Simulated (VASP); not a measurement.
Data:

```xyz
2
Lattice="0.0000 2.7985 2.7985 2.7985 0.0000 2.7985 2.7985 2.7985 0.0000" Properties=species:S:1:pos:R:3 pbc="T T T"
Ag     0.0000     0.0000     0.0000
Cl     2.7985     2.7985     2.7985
```

The numbers are results of PBE GGA, VASP's PBE PAW potentials (set 64) (plane waves; VASP), not measurements. Settings: 480 eV cut-off, 10×10×10 Γ-centred mesh, Gaussian smearing of 0.050 eV, potentials Ag Cl.

Each row applies one change to this cell, which was relaxed at other settings and keeps the small stress of the first row; at a fixed cut-off the stress holds a Pulay part, so it need not integrate to ΔE exactly. Stress is in GPa, positive when the cell is compressed; gaps are those on the k-mesh, and 0.00 means metallic.

```csv
change,ΔE (meV/atom),σxx,σyy,σzz,"largest shear component, with its sign (GPa)",gap (eV)
none,0.0,0.22,0.22,0.22,0.00,0.92
shear strain γ_xy = +0.5 %,0.0,0.22,0.22,0.21,-0.03,0.91
shear strain γ_xy = -0.5 %,0.0,0.22,0.22,0.21,0.03,0.91
shear strain γ_xy = +1.0 %,0.0,0.22,0.22,0.21,-0.06,0.91
shear strain γ_xy = -1.0 %,0.0,0.22,0.22,0.21,0.06,0.91
shear strain γ_xy = +1.5 %,0.1,0.21,0.21,0.21,-0.09,0.90
shear strain γ_xy = -1.5 %,0.1,0.21,0.21,0.21,0.09,0.90
shear strain γ_xy = +2.0 %,0.2,0.21,0.21,0.21,-0.12,0.90
shear strain γ_xy = -2.0 %,0.2,0.21,0.21,0.21,0.12,0.90
shear strain γ_xy = +2.5 %,0.3,0.21,0.21,0.21,-0.15,0.89
shear strain γ_xy = -2.5 %,0.3,0.21,0.21,0.21,0.15,0.89
shear strain γ_xy = +3.0 %,0.4,0.21,0.21,0.20,-0.18,0.89
shear strain γ_xy = -3.0 %,0.4,0.21,0.21,0.20,0.18,0.89
```

Failed runs are left out, and for metals the shear rows, which the mesh's noise covers.

The compound is AgCl in the rock salt structure.
